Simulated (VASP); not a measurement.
Input for VASP

### KPOINTS
```
Automatic mesh
0
Monkhorst-Pack
6 5 3
0 0 0
```

### INCAR
```
SYSTEM = Mg2Si
PREC = Accurate
ENCUT = 400
EDIFF = 1E-6
NELM = 100
ALGO = Normal
LREAL = .FALSE.
LASPH = .TRUE.
ISMEAR = 0
SIGMA = 0.05
GGA = PE
LWAVE = .FALSE.
LCHARG = .FALSE.
ISIF = 2
```

**POSCAR**
```
Mg2Si
1
    0.0000000000     3.1750000000     3.1750000000
    3.1750000000     0.0000000000     3.1750000000
    3.1750000000     3.1750000000     0.0000000000
Mg Si
2 1
Direct
  0.2500000000   0.2500000000   0.2500000000
  0.7500000000   0.7500000000   0.7500000000
  0.0000000000   0.0000000000   0.0000000000
```

POTCAR, in this order: Mg Si (PBE.64 set). Program: vasp_std.

The run wrote:

**standard output**
```
 POSCAR found type information on POSCAR MgSi
 POSCAR found :  2 types and       3 ions
 Reading from existing POTCAR
 Reading from existing POTCAR
 LDA part: xc-table for (Slater+PW92), standard interpolation

 -----------------------------------------------------------------------------
|                                                                             |
|           W    W    AA    RRRRR   N    N  II  N    N   GGGG   !!!           |
|           W    W   A  A   R    R  NN   N  II  NN   N  G    G  !!!           |
|           W    W  A    A  R    R  N N  N  II  N N  N  G       !!!           |
|           W WW W  AAAAAA  RRRRR   N  N N  II  N  N N  G  GGG   !            |
|           WW  WW  A    A  R   R   N   NN  II  N   NN  G    G                |
|           W    W  A    A  R    R  N    N  II  N    N   GGGG   !!!           |
|                                                                             |
|     Your reciprocal lattice and k-lattice belong to different lattice       |
|     classes:                                                                |
|                                                                             |
|        The reciprocal lattice is body-centered cubic,                       |
|        whereas your k-lattice is triclinic.                                 |
|                                                                             |
|     Results are often still useful ...                                      |
|                                                                             |
 -----------------------------------------------------------------------------

 POSCAR, INCAR and KPOINTS ok, starting setup
 WAVECAR not read
 entering main loop
       N       E                     dE             d eps       ncg     rms          rms(c)
DAV:   1     0.388253806637E+01    0.38825E+01   -0.23166E+03   720   0.575E+02
DAV:   2    -0.909905098006E+01   -0.12982E+02   -0.12477E+02   992   0.592E+01
DAV:   3    -0.940822793159E+01   -0.30918E+00   -0.30918E+00  1032   0.103E+01
DAV:   4    -0.940921915347E+01   -0.99122E-03   -0.99122E-03  1080   0.683E-01
DAV:   5    -0.940922109548E+01   -0.19420E-05   -0.19420E-05  1008   0.241E-02    0.354E+00
DAV:   6    -0.890342808117E+01    0.50579E+00   -0.12697E+00   752   0.469E+00    0.199E+00
DAV:   7    -0.883288154966E+01    0.70547E-01   -0.41080E-01   968   0.287E+00    0.932E-01
DAV:   8    -0.883284645196E+01    0.35098E-04   -0.10921E-02   888   0.777E-01    0.233E-01
DAV:   9    -0.883284296377E+01    0.34882E-05   -0.13062E-04  1136   0.826E-02    0.158E-01
DAV:  10    -0.883293311944E+01   -0.90156E-04   -0.20024E-04   880   0.832E-02    0.585E-02
DAV:  11    -0.883292862517E+01    0.44943E-05   -0.63410E-06   936   0.139E-02    0.355E-02
DAV:  12    -0.883292665729E+01    0.19679E-05   -0.14967E-05   792   0.179E-02    0.454E-03
DAV:  13    -0.883292674757E+01   -0.90281E-07   -0.43198E-07   464   0.438E-03
   1 F= -.88329267E+01 E0= -.88329267E+01  d E =-.411198E-13
```

File OUTCAR:
```
------------------------ aborting loop because EDIFF is reached ----------------------------------------
  FORCE on cell =-STRESS in cart. coord.  units (eV):
  Direction    XX          YY          ZZ          XY          YZ          ZX
  --------------------------------------------------------------------------------------
  Total        0.1236779      0.1236779      0.1236779      0.0000000      0.0000000      0.0000000
  in kB        3.0955760      3.0955760      3.0955760      0.0000000      0.0000000      0.0000000
  external PRESSURE =       3.0955760 kB  Pullay stress =       0.0000000 kB
  volume of cell :       64.01
      direct lattice vectors                 reciprocal lattice vectors
     0.000000000  3.175000000  3.175000000    -0.157480315  0.157480315  0.157480315
     3.175000000  0.000000000  3.175000000     0.157480315 -0.157480315  0.157480315
     3.175000000  3.175000000  0.000000000     0.157480315  0.157480315 -0.157480315
  FREE ENERGIE OF THE ION-ELECTRON SYSTEM (eV)
  ---------------------------------------------------
  free  energy   TOTEN  =        -8.8329267476 eV

  energy  without entropy=       -8.8329267476  energy(sigma->0) =       -8.83292675
```
(Selected blocks of OUTCAR.)

Task: Read input and log: which fault does this run have?
(A) the mesh has unequal divisions along equivalent axes and breaks the lattice's symmetry
(B) MAGMOM holds more values than there are atoms
(C) a hybrid functional was run with ALGO = VeryFast
(D) LDAUL, LDAUU and LDAUJ hold more entries than there are species

Result: A, the mesh has unequal divisions along equivalent axes and breaks the lattice's symmetry. The run ends without an error. Against the sound run, the energy per atom (σ→0) goes up by 0.021 eV/atom; the pressure rises by 0.07 GPa; the band gap rises by 0.29 eV.

To mend it, correct KPOINTS.
**KPOINTS**
```
Automatic mesh
0
Gamma
6 6 6
0 0 0
```
The mended run (PBE GGA, plane waves, VASP's PBE PAW potentials (set 64)) converges, and its OSZICAR ends with
```
   1 F= -.88954870E+01 E0= -.88954800E+01  d E =-.140898E-04
```

The compound is Mg2Si in the antifluorite structure. The cell was not relaxed at this level.
